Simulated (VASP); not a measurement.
OSZICAR of a VASP run on SrSe (rock salt):

OSZICAR:
```
       N       E                     dE             d eps       ncg     rms          rms(c)
DAV:   1     0.723161336529E+02    0.72316E+02   -0.75106E+03   480   0.120E+03
DAV:   2    -0.521106501929E+01   -0.77527E+02   -0.71868E+02   596   0.211E+02
DAV:   3    -0.934177572764E+01   -0.41307E+01   -0.41086E+01   656   0.459E+01
DAV:   4    -0.951236621839E+01   -0.17059E+00   -0.17047E+00   764   0.788E+00
DAV:   5    -0.951348886045E+01   -0.11226E-02   -0.11225E-02   628   0.758E-01    0.148E+01
DAV:   6    -0.927075803535E+01    0.24273E+00   -0.49981E-01   580   0.374E+00    0.949E+00
DAV:   7    -0.927445852943E+01   -0.37005E-02   -0.33846E-01   680   0.364E+00    0.200E+00
DAV:   8    -0.927200042005E+01    0.24581E-02   -0.49845E-02   580   0.119E+00    0.430E-01
DAV:   9    -0.927216772941E+01   -0.16731E-03   -0.17103E-03   604   0.313E-01    0.153E-01
DAV:  10    -0.927255895224E+01   -0.39122E-03   -0.35270E-04   552   0.137E-01    0.195E-02
DAV:  11    -0.927258645857E+01   -0.27506E-04   -0.38534E-05   660   0.394E-02    0.246E-02
DAV:  12    -0.927258947647E+01   -0.30179E-05   -0.64182E-06   576   0.168E-02    0.873E-03
DAV:  13    -0.927258952380E+01   -0.47327E-07   -0.35574E-07   420   0.435E-03
   1 F= -.92725895E+01 E0= -.92725895E+01  d E =-.927259E+01
```

Problem. Which electronic solver shows in the log?

Solution. It is blocked Davidson (ALGO = Normal, or the opening steps of other solvers). The INCAR had ALGO = Normal.

Problem. Can the final energy be trusted as converged?

Solution. The run converged. It stopped with EDIFF = 1E-6, NELM = 100, NSW = 60 and EDIFFG = -0.01 after 1 ionic step (PBE GGA, plane waves, VASP's PBE PAW potentials (set 64)).

The compound is SrSe in the rock salt structure. It was relaxed first. The start is the result of an earlier pass.
